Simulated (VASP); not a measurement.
Method: LDA (Ceperley-Alder, Perdew-Zunger), VASP's LDA PAW potentials (set 64) (plane waves; VASP).

Input for VASP

File KPOINTS:
```
Automatic mesh
0
Gamma
8 8 6
0 0 0
```

**INCAR**
```
SYSTEM = PtTe2
PREC = Accurate
ENCUT = 400
EDIFF = 1E-8
NELM = 100
ALGO = Normal
LREAL = .FALSE.
LASPH = .TRUE.
ISMEAR = 1
SIGMA = 0.1
LMAXMIX = 6
LWAVE = .FALSE.
LCHARG = .FALSE.
IBRION = 1
ISIF = 2
NSW = 30
EDIFFG = -0.001
```

POSCAR:
```
PtTe2
1.0
  2.0135045133  -3.4874917420   0.0000000000
  2.0135045133   3.4874917420   0.0000000000
  0.0000000000   0.0000000000   5.0645693773
Te Pt
2 1
Cart
  2.0135045133   1.1624995723   1.3374405604
  2.0135045133  -1.1624995723   3.7271288169
  0.0000000000   0.0000000000   0.0000000000
```

POTCAR, in this order: Te Pt (LDA.64 set). Program: vasp_std.

What VASP printed:

File OUTCAR:
```
 ion  position               nearest neighbor table
   1  0.333  0.667  0.264-   3 2.68   3 2.68   3 2.68   2 3.33   2 3.33   2 3.33   2 3.54   2 3.54
                             2 3.54
   2  0.667  0.333  0.736-   3 2.68   3 2.68   3 2.68   1 3.33   1 3.33   1 3.33   1 3.54   1 3.54
                             1 3.54
   3  0.000  0.000  0.000-   1 2.68   2 2.68   2 2.68   1 2.68   2 2.68   1 2.68
  LATTYP: Found a hexagonal cell.
 ALAT       =     4.0270087007
 C/A-ratio  =     1.2576504681
 Subroutine PRICEL returns:
 Original cell was already a primitive cell.
 Subroutine GETGRP returns: Found 12 space group operations
The static configuration has the point symmetry D_3d.
The dynamic configuration has the point symmetry D_3d.
 Subroutine INISYM returns: Found 12 space group operations
 Subroutine IBZKPT returns following result:
 Found     50 irreducible k-points:

 Following reciprocal coordinates:
            Coordinates               Weight
  0.000000  0.000000  0.000000      1.000000
  0.125000  0.000000  0.000000      6.000000
  0.250000  0.000000  0.000000      6.000000
  0.375000 -0.000000  0.000000      6.000000
  0.500000  0.000000  0.000000      3.000000
  0.125000  0.125000  0.000000      6.000000
  0.250000  0.125000  0.000000     12.000000
  0.375000  0.125000  0.000000     12.000000
  0.250000  0.250000  0.000000      6.000000
  0.375000  0.250000  0.000000      6.000000
  0.000000  0.000000  0.166667      2.000000
  0.125000  0.000000  0.166667      6.000000
  0.000000  0.125000  0.166667      6.000000
  0.250000  0.000000  0.166667      6.000000
  0.000000  0.250000  0.166667      6.000000
  0.375000 -0.000000  0.166667      6.000000
 -0.000000  0.375000  0.166667      6.000000
  0.500000  0.000000  0.166667      6.000000
  0.125000  0.125000  0.166667     12.000000
  0.250000  0.125000  0.166667     12.000000
 -0.125000  0.375000  0.166667     12.000000
  0.375000  0.125000  0.166667     12.000000
 -0.125000  0.500000  0.166667     12.000000
  0.250000  0.250000  0.166667     12.000000
  0.375000  0.250000  0.166667     12.000000
  0.000000  0.000000  0.333333      2.000000
  0.125000  0.000000  0.333333      6.000000
  0.000000  0.125000  0.333333      6.000000
  0.250000  0.000000  0.333333      6.000000
  0.000000  0.250000  0.333333      6.000000
  0.375000 -0.000000  0.333333      6.000000
 -0.000000  0.375000  0.333333      6.000000
  0.500000  0.000000  0.333333      6.000000
  0.125000  0.125000  0.333333     12.000000
  0.250000  0.125000  0.333333     12.000000
 -0.125000  0.375000  0.333333     12.000000
  0.375000  0.125000  0.333333     12.000000
 -0.125000  0.500000  0.333333     12.000000
  0.250000  0.250000  0.333333     12.000000
  0.375000  0.250000  0.333333     12.000000
   k-points           NKPTS =     50   k-points in BZ     NKDIM =     50   number of bands    NBANDS=     15
   number of dos      NEDOS =    301   number of ions     NIONS =      3
   total plane-waves  NPLWV =  28224
   dimension x,y,z NGX =    28 NGY =   28 NGZ =   36
   dimension x,y,z NGXF=    56 NGYF=   56 NGZF=   72
   ions per type =               2   1
   PREC   = accura    normal or accurate (medium, high low for compatibility)
   ISTART =      0    job   : 0-new  1-cont  2-samecut
   ICHARG =      2    charge: 1-file 2-atom 10-const
   ISPIN  =      1    spin polarized calculation?
   LNONCOLLINEAR =      F non collinear calculations
   LSORBIT =      F    spin-orbit coupling
   INIWAV =      1    electr: 0-lowe 1-rand  2-diag
   ENCUT  =  400.0 eV  29.40 Ry    5.42 a.u.   6.57  6.57  8.26*2*pi/ulx,y,z
   NELM   =    100;   NELMIN=  2; NELMDL= -5     # of ELM steps
...
```

OSZICAR:
```
       N       E                     dE             d eps       ncg     rms          rms(c)
DAV:   1     0.905076545164E+02    0.90508E+02   -0.81205E+03  1532   0.101E+03
DAV:   2    -0.131176139854E+02   -0.10363E+03   -0.10080E+03  1941   0.196E+02
DAV:   3    -0.167983122290E+02   -0.36807E+01   -0.36287E+01  1815   0.404E+01
DAV:   4    -0.168471486672E+02   -0.48836E-01   -0.48831E-01  2067   0.501E+00
DAV:   5    -0.168477917938E+02   -0.64313E-03   -0.64312E-03  1844   0.444E-01    0.140E+01
DAV:   6    -0.165371225841E+02    0.31067E+00   -0.23724E+00  1535   0.140E+01    0.894E+00
DAV:   7    -0.164299452563E+02    0.10718E+00   -0.60438E-01  1535   0.793E+00    0.383E+00
DAV:   8    -0.163953315205E+02    0.34614E-01   -0.82858E-02  1647   0.255E+00    0.972E-01
DAV:   9    -0.163936794521E+02    0.16521E-02   -0.86090E-03  1724   0.796E-01    0.492E-01
DAV:  10    -0.163936276132E+02    0.51839E-04   -0.12657E-03  1717   0.277E-01    0.937E-02
DAV:  11    -0.163935792027E+02    0.48410E-04   -0.23501E-04  1654   0.138E-01    0.278E-02
DAV:  12    -0.163935805082E+02   -0.13055E-05   -0.15970E-05  1661   0.287E-02    0.314E-02
DAV:  13    -0.163935801425E+02    0.36572E-06   -0.13485E-06  1752   0.745E-03    0.770E-03
DAV:  14    -0.163935794268E+02    0.71571E-06   -0.27284E-06  1584   0.155E-02    0.229E-03
DAV:  15    -0.163935794364E+02   -0.96454E-08   -0.14810E-07  1640   0.271E-03    0.776E-04
DAV:  16    -0.163935794340E+02    0.24056E-08   -0.53777E-09   855   0.691E-04
   1 F= -.16393579E+02 E0= -.16393699E+02  d E =-.163936E+02
       N       E                     dE             d eps       ncg     rms          rms(c)
DAV:   1    -0.163935968335E+02   -0.17397E-04   -0.67201E-04  1521   0.150E-01    0.144E-02
DAV:   2    -0.163935983636E+02   -0.15300E-05   -0.22741E-05  1843   0.306E-02    0.763E-03
DAV:   3    -0.163935983076E+02    0.55964E-07   -0.92172E-07  1640   0.900E-03    0.468E-03
DAV:   4    -0.163935982720E+02    0.35663E-07   -0.97412E-08  1829   0.328E-03    0.247E-03
DAV:   5    -0.163935982675E+02    0.44868E-08   -0.21132E-08  1109   0.107E-03
   2 F= -.16393598E+02 E0= -.16393706E+02  d E =-.188334E-04
       N       E                     dE             d eps       ncg     rms          rms(c)
DAV:   1    -0.163936008340E+02   -0.25620E-05   -0.32333E-04  1521   0.104E-01    0.970E-03
DAV:   2    -0.163936015766E+02   -0.74266E-06   -0.10984E-05  1843   0.213E-02    0.526E-03
DAV:   3    -0.163936015497E+02    0.26980E-07   -0.44174E-07  1640   0.623E-03    0.333E-03
DAV:   4    -0.163936015344E+02    0.15271E-07   -0.44214E-08  1741   0.221E-03    0.174E-03
DAV:   5    -0.163936015324E+02    0.19934E-08   -0.97511E-09   792   0.744E-04
   3 F= -.16393602E+02 E0= -.16393701E+02  d E =-.326493E-05
```

### OUTCAR
```
------------------------ aborting loop because EDIFF is reached ----------------------------------------
  FORCE on cell =-STRESS in cart. coord.  units (eV):
  Direction    XX          YY          ZZ          XY          YZ          ZX
  --------------------------------------------------------------------------------------
  Total       -0.0501174     -0.0501174     -0.0038260      0.0000000     -0.0000000      0.0000000
  in kB       -1.1289144     -1.1289142     -0.0861812      0.0000000     -0.0000000      0.0000000
  external PRESSURE =      -0.7813366 kB  Pullay stress =       0.0000000 kB
  volume of cell :       71.13
      direct lattice vectors                 reciprocal lattice vectors
     2.013504513 -3.487491742  0.000000000     0.248323258 -0.143369515  0.000000000
     2.013504513  3.487491742  0.000000000     0.248323258  0.143369515  0.000000000
     0.000000000  0.000000000  5.064569377     0.000000000  0.000000000  0.197450153
  FREE ENERGIE OF THE ION-ELECTRON SYSTEM (eV)
  ---------------------------------------------------
  free  energy   TOTEN  =       -16.3936015324 eV

  energy  without entropy=      -16.3938996265  energy(sigma->0) =      -16.39370090

 reached required accuracy - stopping structural energy minimisation
```
(Selected blocks of OUTCAR.)

File CONTCAR:
```
PtTe2
   1.00000000000000
     2.0135045133000000   -3.4874917420000000    0.0000000000000000
     2.0135045133000000    3.4874917420000000    0.0000000000000000
     0.0000000000000000    0.0000000000000000    5.0645693772999998
  Te              Pt
     2     1
Direct
     0.3333330000000032    0.6666669999999968    0.2643544522575816
     0.6666669999999968    0.3333330000000032    0.7356455477424183
    -0.0000000000000000    0.0000000000000000    0.0000000000000000
```

### OUTCAR
```
 val. band max:        8.9838367782   @ k =  -0.1250   0.5000   0.1667

 cond. band min:       9.0390648154   @ k =   0.1250   0.0000   0.0000


 Fermi energy:         9.0150755572

 k-point     1 :       0.0000    0.0000    0.0000
  band No.  band energies     occupation
      1      -5.2846      2.00000
      2      -1.5684      2.00000
      3       2.1111      2.00000
      4       3.1453      2.00000
      5       3.1453      2.00000
      6       5.1796      2.00000
      7       5.1796      2.00000
      8       6.3141      2.00000
      9       8.4925      2.00000
     10       8.4925      2.00000
     11       9.8457     -0.00000
     12       9.8457     -0.00000
     13      10.6607     -0.00000
     14      11.4708      0.00000
     15      13.2568      0.00000

 k-point     2 :       0.1250    0.0000    0.0000
  band No.  band energies     occupation
      1      -5.1130      2.00000
      2      -1.6877      2.00000
      3       2.3090      2.00000
      4       3.2384      2.00000
      5       3.3072      2.00000
      6       5.0218      2.00000
      7       5.1013      2.00000
      8       6.0824      2.00000
      9       7.4772      2.00000
     10       7.9447      2.00000
     11       9.0391      0.60664
     12      10.3240     -0.00000
     13      10.9507     -0.00000
     14      12.4903      0.00000
     15      13.7552      0.00000

 k-point     3 :       0.2500    0.0000    0.0000
  band No.  band energies     occupation
      1      -4.6241      2.00000
      2      -1.9967      2.00000
      3       2.8509      2.00000
      4       3.4833      2.00000
      5       3.6093      2.00000
      6       4.3238      2.00000
      7       4.9629      2.00000
      8       5.5529      2.00000
      9       6.6818      2.00000
     10       7.0361      2.00000
     11       7.8777      2.00000
     12      10.5655     -0.00000
     13      11.0257      0.00000
     14      12.8113      0.00000
     15      14.4108      0.00000
...
```

Unless said otherwise, spin-orbit coupling is left out, though it shifts the bands of the heavy elements here.

The compound is PtTe2 in the 1T layered structure. This run relaxes the ions in a fixed cell. Symmetry was kept, so distortions that lower it aren't found. The start is the result of an earlier pass.
